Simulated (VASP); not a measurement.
OSZICAR of a VASP run on SnS2 (1T layered):

### OSZICAR
```
       N       E                     dE             d eps       ncg     rms          rms(c)
DAV:   1     0.178214059340E+03    0.17821E+03   -0.11088E+04  1308   0.154E+03
DAV:   2     0.501395252558E+01   -0.17320E+03   -0.17003E+03  1441   0.360E+02
DAV:   3    -0.131067428687E+02   -0.18121E+02   -0.17759E+02  1658   0.114E+02
DAV:   4    -0.136161041942E+02   -0.50936E+00   -0.50894E+00  1688   0.210E+01
DAV:   5    -0.136304972749E+02   -0.14393E-01   -0.14392E-01  2049   0.331E+00    0.800E+00
DAV:   6    -0.131352331770E+02    0.49526E+00   -0.12928E+00  1918   0.124E+01    0.589E+00
DAV:   7    -0.131164079633E+02    0.18825E-01   -0.26709E-01  1676   0.348E+00    0.207E+00
DAV:   8    -0.131167024556E+02   -0.29449E-03   -0.24221E-02  1685   0.157E+00    0.630E-01
DAV:   9    -0.131172318155E+02   -0.52936E-03   -0.26133E-03  1625   0.419E-01    0.142E-01
DAV:  10    -0.131172335524E+02   -0.17368E-05   -0.33317E-04  1948   0.141E-01    0.749E-02
DAV:  11    -0.131172973137E+02   -0.63761E-04   -0.10166E-04  1454   0.653E-02    0.306E-02
DAV:  12    -0.131172956576E+02    0.16561E-05   -0.42608E-06  1748   0.171E-02    0.166E-02
DAV:  13    -0.131172980347E+02   -0.23771E-05   -0.48995E-06  1400   0.164E-02    0.556E-03
DAV:  14    -0.131172980036E+02    0.31137E-07   -0.14706E-07   775   0.285E-03
   1 F= -.13117298E+02 E0= -.13117298E+02  d E =-.131173E+02
       N       E                     dE             d eps       ncg     rms          rms(c)
DAV:   1    -0.131331316837E+02   -0.15834E-01   -0.59215E+00  1418   0.162E+01    0.686E-01
DAV:   2    -0.131523650910E+02   -0.19233E-01   -0.20088E-01  2060   0.384E+00    0.188E-01
DAV:   3    -0.131521514325E+02    0.21366E-03   -0.19108E-03  1648   0.434E-01    0.147E-01
DAV:   4    -0.131521035087E+02    0.47924E-04   -0.55132E-04  1902   0.181E-01    0.706E-02
DAV:   5    -0.131521179301E+02   -0.14421E-04   -0.63469E-05  1576   0.568E-02    0.279E-02
DAV:   6    -0.131521204150E+02   -0.24849E-05   -0.90553E-06  1803   0.317E-02    0.133E-02
DAV:   7    -0.131521197716E+02    0.64334E-06   -0.23354E-06  1073   0.138E-02
   2 F= -.13152120E+02 E0= -.13152120E+02  d E =-.348218E-01
       N       E                     dE             d eps       ncg     rms          rms(c)
DAV:   1    -0.131207696694E+02    0.31351E-01   -0.15764E+01  1426   0.271E+01    0.125E+00
DAV:   2    -0.131767195480E+02   -0.55950E-01   -0.58202E-01  2108   0.636E+00    0.328E-01
DAV:   3    -0.131761156668E+02    0.60388E-03   -0.54576E-03  1608   0.752E-01    0.252E-01
DAV:   4    -0.131759963820E+02    0.11928E-03   -0.15491E-03  2031   0.308E-01    0.124E-01
DAV:   5    -0.131760352210E+02   -0.38839E-04   -0.15535E-04  1555   0.878E-02    0.475E-02
DAV:   6    -0.131760427905E+02   -0.75694E-05   -0.28321E-05  1826   0.577E-02    0.198E-02
DAV:   7    -0.131760404662E+02    0.23243E-05   -0.88239E-06  1702   0.271E-02    0.950E-03
DAV:   8    -0.131760405265E+02   -0.60335E-07   -0.82509E-07   860   0.755E-03
   3 F= -.13176041E+02 E0= -.13176041E+02  d E =-.587425E-01
       N       E                     dE             d eps       ncg     rms          rms(c)
DAV:   1    -0.131759933770E+02    0.47089E-04   -0.28788E-02  1453   0.111E+00    0.456E-02
DAV:   2    -0.131760798476E+02   -0.86471E-04   -0.89089E-04  2068   0.255E-01    0.123E-02
DAV:   3    -0.131760790020E+02    0.84565E-06   -0.82537E-06  1804   0.234E-02
   4 F= -.13176079E+02 E0= -.13176079E+02  d E =-.587810E-01
       N       E                     dE             d eps       ncg     rms          rms(c)
DAV:   1    -0.131761030798E+02   -0.23232E-04   -0.12843E-01  1439   0.237E+00    0.118E-01
DAV:   2    -0.131764684630E+02   -0.36538E-03   -0.45610E-03  2182   0.577E-01    0.486E-02
DAV:   3    -0.131764622067E+02    0.62563E-05   -0.10228E-04  1681   0.808E-02    0.233E-02
DAV:   4    -0.131764586409E+02    0.35657E-05   -0.10997E-05  1865   0.239E-02    0.114E-02
DAV:   5    -0.131764571754E+02    0.14655E-05   -0.45389E-06  1843   0.168E-02    0.650E-03
DAV:   6    -0.131764572315E+02   -0.56068E-07   -0.93328E-07   898   0.729E-03
   5 F= -.13176457E+02 E0= -.13176457E+02  d E =-.378230E-03
       N       E                     dE             d eps       ncg     rms          rms(c)
DAV:   1    -0.131764572849E+02   -0.10950E-06   -0.15477E-04  1472   0.825E-02    0.422E-03
DAV:   2    -0.131764576686E+02   -0.38365E-06   -0.54910E-06  1805   0.204E-02
   6 F= -.13176458E+02 E0= -.13176458E+02  d E =-.378667E-03
       N       E                     dE             d eps       ncg     rms          rms(c)
DAV:   1    -0.131765079451E+02   -0.50660E-04   -0.38267E-02  1302   0.124E+00    0.717E-02
DAV:   2    -0.131766550946E+02   -0.14715E-03   -0.16587E-03  1836   0.333E-01    0.229E-02
DAV:   3    -0.131766513020E+02    0.37926E-05   -0.44231E-05  1870   0.553E-02    0.162E-02
DAV:   4    -0.131766495141E+02    0.17879E-05   -0.79892E-06  1779   0.193E-02    0.709E-03
DAV:   5    -0.131766493203E+02    0.19378E-06   -0.13940E-06  1075   0.973E-03
   7 F= -.13176649E+02 E0= -.13176649E+02  d E =-.191652E-03
       N       E                     dE             d eps       ncg     rms          rms(c)
DAV:   1    -0.131766316557E+02    0.17858E-04   -0.11667E-02  1309   0.684E-01    0.415E-02
DAV:   2    -0.131766761429E+02   -0.44487E-04   -0.50666E-04  1843   0.184E-01    0.125E-02
DAV:   3    -0.131766749952E+02    0.11477E-05   -0.13370E-05  1868   0.305E-02    0.838E-03
DAV:   4    -0.131766744816E+02    0.51364E-06   -0.21448E-06  1160   0.106E-02
   8 F= -.13176674E+02 E0= -.13176674E+02  d E =-.216813E-03
       N       E                     dE             d eps       ncg     rms          rms(c)
DAV:   1    -0.131766807190E+02   -0.57238E-05   -0.47878E-03  1310   0.436E-01    0.251E-02
DAV:   2    -0.131766991681E+02   -0.18449E-04   -0.19453E-04  1697   0.117E-01    0.656E-03
DAV:   3    -0.131766988535E+02    0.31462E-06   -0.46653E-06  1640   0.188E-02
   9 F= -.13176699E+02 E0= -.13176699E+02  d E =-.243719E-04
```

Question: Which electronic solver shows in the log?

Answer: It is blocked Davidson (ALGO = Normal, or the opening steps of other solvers). The INCAR had ALGO = Normal.

Question: Can the final energy be trusted as converged?

Answer: Self-consistency was reached. It stopped with EDIFF = 1E-6, NELM = 100, NSW = 40 and EDIFFG = -0.01 after 9 ionic steps (PBE GGA, plane waves, VASP's PBE PAW potentials (set 64)).

The compound is SnS2 in the 1T layered structure. In the starting cell the Sn atom is displaced from its ideal site. This run relaxes the ions in a fixed cell.
